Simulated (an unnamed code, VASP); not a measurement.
# PtCl2 in two plane-wave programs, part 2 of 2

One calculation is typed for both programs; each brings its own data sets. How far apart do they land? Of the first pair: The structure shown is the start of the unnamed-code relaxation below; VASP solves that cell, so the two are compared at the walk's first step.

VASP 6.6.1 and the unnamed code.

So far: Set-up; the unnamed code: relaxation, LDA; VASP: single point, LDA, start cell, pair 1.

## 3. VASP: single point, LDA, start cell, pair 1 (continued)

Level of this step: LDA; plane waves and PAW (Pt, Cl) (VASP).

Numbers of over 12 decimals in the logs are rounded to 6 here.

Parts of OUTCAR (step 3):

```text
ion  position               nearest neighbor table
   1  0.000  0.000  0.318-   2 2.71   2 2.71   3 2.71   3 2.71   2 2.71   3 2.71
   2  0.333  0.667  0.371-   1 2.71   1 2.71   1 2.71
   3  0.667  0.333  0.265-   1 2.71   1 2.71   1 2.71

  LATTYP: Found a hexagonal cell.
 ALAT       =     3.7940000000
 C/A-ratio  =     7.9553028466

 Subroutine GETGRP returns: Found 12 space group operations
 (whereof  6 operations were pure point group operations)

The static configuration has the point symmetry C_3v.
 The point group associated with its full space group is D_3d.

 Found      7 irreducible k-points:

   k-points           NKPTS =      7   k-points in BZ     NKDIM =      7   number of bands    NBANDS=     18

   dimension x,y,z NGX =    28 NGY =   28 NGZ =  200
   dimension x,y,z NGXF=    56 NGYF=   56 NGZF=  400

   ENCUT  =  400.0 eV  29.40 Ry    5.42 a.u.   6.19  6.19 49.22*2*pi/ulx,y,z

   NELECT =      24.0000    total number of electrons

 k-points in reciprocal lattice and weights: Automatic mesh
   0.00000000  0.00000000  0.00000000       0.028
   0.16666667 -0.00000000  0.00000000       0.167
   0.33333333  0.00000000  0.00000000       0.167
   0.50000000 -0.00000000  0.00000000       0.083
   0.16666667  0.16666667  0.00000000       0.167
   0.33333333  0.16666667  0.00000000       0.333
   0.33333333  0.33333333  0.00000000       0.056

 dipolmoment           0.000000      0.000000      0.000001 electrons x Angstroem

 average (electrostatic) potential at core
       1 -77.7125       2-104.3308       3-104.3308

 E-fermi :  -4.5129

 k-point     1 :       0.0000    0.0000    0.0000
  band No.  band energies     occupation
    ...
      7      -6.8716      2.00000
      8      -6.8716      2.00000
      9      -6.2744      2.00000
     10      -6.2744      2.00000
     11      -6.0683      2.00000
     12      -4.4353      0.04038
     13      -4.4353      0.04038
     14      -2.5769      0.00000
     15       0.3102      0.00000
     16       1.4859      0.00000
    ...

 k-point     2 :       0.1667   -0.0000    0.0000
  band No.  band energies     occupation
    ...
      8      -7.2412      2.00000
      9      -6.2778      2.00000
     10      -5.9197      2.00000
     11      -5.7146      2.00000
     12      -4.6920      1.99974
     13      -4.4856      0.40613
     14      -2.0012      0.00000
     15       1.0999      0.00000
     16       1.6973      0.00000
     17       1.9916      0.00000
    ...

 k-point     3 :       0.3333    0.0000    0.0000
  band No.  band energies     occupation
    ...
      8      -7.4764      2.00000
      9      -6.4221      2.00000
     10      -5.7257      2.00000
     11      -5.5514      2.00000
     12      -4.5309      1.42109
     13      -4.4560      0.10992
     14      -1.4897      0.00000
     15       1.1362      0.00000
     16       2.6206      0.00000
     17       2.9666      0.00000
    ...

  Total       -6.1070778     -6.1070763     -6.4733499      0.0000000      0.0000000      0.0000000
  in kB      -26.0054728    -26.0054668    -27.5651519      0.0000000      0.0000000      0.0000000
  external PRESSURE =     -26.5253638 kB  Pullay stress =       0.0000000 kB

  energy-cutoff  :      400.00
  volume of cell :      376.25
      direct lattice vectors                 reciprocal lattice vectors
     3.794000000  0.000000000  0.000000000     0.263574064  0.152174575  0.000000000
    -1.897000000  3.285700000  0.000000000     0.000000000  0.304349149  0.000000000
     0.000000000  0.000000000 30.182419000     0.000000000  0.000000000  0.033131871

 POSITION                                       TOTAL-FORCE (eV/Angst)
 -----------------------------------------------------------------------------------
      0.00000      0.00000      9.59561        -0.000000      0.000000      0.000000
      0.00000      2.19047     11.19121        -0.000000      0.000000     -2.016299
      1.89700      1.09523      8.00000         0.000000      0.000000      2.016299
 -----------------------------------------------------------------------------------
    total drift:                                0.000000      0.000000      0.000077

  FREE ENERGIE OF THE ION-ELECTRON SYSTEM (eV)
  ---------------------------------------------------
  free  energy   TOTEN  =       -10.7483234536 eV

  energy  without entropy=      -10.7325812330  energy(sigma->0) =      -10.74045234

 vacuum level on the upper side and lower side of the slab         1.714         1.714

 total charge
# of ion       s       p       d       tot
------------------------------------------
    1        0.394   0.250   8.035   8.679
    2        1.609   3.330   0.000   4.939
    3        1.609   3.330   0.000   4.939
--------------------------------------------------
tot          3.612   6.911   8.035  18.557

[... 3 further parts left out ...]
```

## 4. Differences

Known differences besides the potentials themselves: the two LDA forms differ slightly; the unnamed code cuts the interaction across the vacuum, VASP repeats the sheet with a dipole correction (LDIPOL); the data sets hold 32 valence electrons in the unnamed code (on its default PAW (the set named soft_2) files) and 24 in VASP; the cutoff is 420 eV in the unnamed code and 400 eV in VASP; VASP's log shows a relativistic correction to its local exchange, the unnamed code's none. Total energies have different zeros and are not compared.

Forces (eV/Å; atoms numbered as in POSCAR):

| atom | unnamed code x, y, z | VASP x, y, z |
| --- | --- | --- |
| Pt1 | 0.000, 0.000, 0.000 | 0.000, 0.000, 0.000 |
| Cl2 | 0.000, 0.000, -2.029 | 0.000, 0.000, -2.016 |
| Cl3 | 0.000, 0.000, 2.029 | 0.000, 0.000, 2.016 |

The forces differ by 6.0 meV/Å r.m.s., which is 0.6 % of the r.m.s. force of 0.950 eV/Å (both taken over all components). Where the cell holds vacuum, a pressure given here is an average over it and none of the material.

## 5. The unnamed code: relaxation, LDA

This run makes the geometry at which the two programs are then compared.

The structure compared here is the end of the unnamed-code relaxation.

This is the run of step 2 again, met here at its other cell.

## 6. VASP: single point, LDA, relaxed cell, pair 2

The same cell, functional (in two slightly different forms), mesh and smearing now go to VASP, with its own data sets.

Contents of INCAR:

```
SYSTEM = PtCl2
PREC = Accurate
ENCUT = 400
EDIFF = 1E-06
NELM = 120
ISMEAR = -1
SIGMA = 0.02
LREAL = .FALSE.
ALGO = Normal
GGA = CA
NBANDS = 18
LASPH = .TRUE.
LORBIT = 11
LWAVE = .FALSE.
LCHARG = .FALSE.
ISIF = 2
LDIPOL = .TRUE.
IDIPOL = 3
DIPOL = 0.5 0.5 0.318
LVHAR = .TRUE.
GGA_COMPAT = .FALSE.
NELMDL = -8
```

Contents of POSCAR:

```
PtCl2
1.0
    3.6214805133      0.0000000000      0.0000000000
   -1.8107402567      3.1362941238      0.0000000000
    0.0000000000      0.0000000000     30.1824191849
Pt Cl
1 2
Direct
    0.0000000000      0.0000000000      0.3179203343
    0.3333333333      0.6666666667      0.3608009691
    0.6666666667      0.3333333333      0.2750396995
```

Contents of KPOINTS:

```
Automatic mesh
0
Gamma
6 6 1
0 0 0
```

Potentials, in the order of the species: Pt and Cl (LDA family, release 64).

The run is started by

```console
$ mpirun -np 1 vasp_std
```

The log of the run:

```text
[... set-up lines as in an earlier step ...]
 entering main loop
       N       E                     dE             d eps       ncg     rms          rms(c)
DAV:   1     0.203170116470E+03    0.20317E+03   -0.68529E+03   252   0.770E+02
DAV:   2     0.173127039052E+02   -0.18586E+03   -0.17607E+03   380   0.166E+02
DAV:   3    -0.114618708195E+02   -0.28775E+02   -0.28472E+02   322   0.841E+01
DAV:   4    -0.121441113501E+02   -0.68224E+00   -0.66783E+00   328   0.148E+01
[...]
DAV:  22    -0.117951922461E+02   -0.26587E-05   -0.31368E-07   276   0.367E-03    0.273E-03
DAV:  23    -0.117951936236E+02   -0.13775E-05   -0.20667E-07   258   0.215E-03    0.243E-03
DAV:  24    -0.117951939252E+02   -0.30161E-06   -0.31360E-08   268   0.125E-03
   1 F= -.11795194E+02 E0= -.11789934E+02  d E =-.105199E-01
```

OUTCAR, selected parts (step 6):

```text
  Total        0.0605749      0.0605749      0.0513517     -0.0000000      0.0000000      0.0000000
  in kB        0.2831040      0.2831040      0.2399987     -0.0000000      0.0000000      0.0000000
  external PRESSURE =       0.2687355 kB  Pullay stress =       0.0000000 kB

 POSITION                                       TOTAL-FORCE (eV/Angst)
 -----------------------------------------------------------------------------------
      0.00000      0.00000      9.59560        -0.000000      0.000000     -0.000000
     -0.00000      2.09086     10.88985         0.000000      0.000000      0.036024
      1.81074      1.04543      8.30136        -0.000000     -0.000000     -0.036024
 -----------------------------------------------------------------------------------
    total drift:                               -0.000000     -0.000000     -0.000015

  FREE ENERGIE OF THE ION-ELECTRON SYSTEM (eV)
  ---------------------------------------------------
  free  energy   TOTEN  =       -11.7951939252 eV

  energy  without entropy=      -11.7846740643  energy(sigma->0) =      -11.78993399

[... 1 part as in an earlier step ...]

[... 2 further parts left out ...]
[key lines of the parts left out:]
E-fermi :  -3.4567
```

## 7. Differences

What differs besides the data sets and the points named for the pairs above, as far as they apply: the data sets hold 32 valence electrons in the unnamed code (on its default PAW (the set named soft_2) files) and 24 in VASP. Total energies have different zeros and are not compared.

The largest component of a force difference here is 36 meV/Å. Where the cell holds vacuum, a pressure given here is an average over it and none of the material.

## 8. What the set-up changes

Further runs change the set-up of one program: the unnamed code's method, potentials or start, or VASP's data sets, cutoff or form of LDA. The table gives that difference for each run.

| run | r.m.s. force difference (meV/Å) |
| --- | --- |
| as above | 17 |
| VASP with the data sets Pt_sv_GW and Cl and a cutoff of 430 eV | 24 |

## 9. Outcome

```
r.m.s. force difference (single point, LDA, start cell, pair 1)   : 0.63 % of the r.m.s. force
r.m.s. force difference (single point, LDA, relaxed cell, pair 2) : 17 meV/Å
```

**Reading.** The r.m.s. force difference is 17 meV/Å (single point, LDA, relaxed cell, pair 2), beyond the 12 meV/Å picked in this series as the mark of a large difference. The data sets hold unlike numbers of valence electrons (32 in the unnamed code and 24 in VASP), so part of the differences may come from the potentials. Single point, LDA, relaxed cell, pair 2, VASP with the data sets Pt_sv_GW and Cl and a cutoff of 430 eV: r.m.s. force difference goes from 17 to 24 meV/Å. How closely two codes agree says nothing of how well the functional describes the real material.

[Lines on the potential files, build, host, timing and source positions are cut from VASP's logs without a mark.]

[Logs are printed without paths, hosts, clocks, repeated set-up lines and the standing remarks that a program may print on its own settings, such as how far it seeks lower states.]

[Hosts, paths, dates, database ids (printed as entryN), source tags and the programs' standing remarks are cut or masked in the printed files.]

[VASP runs that did not converge can be left out without a line of their own.]
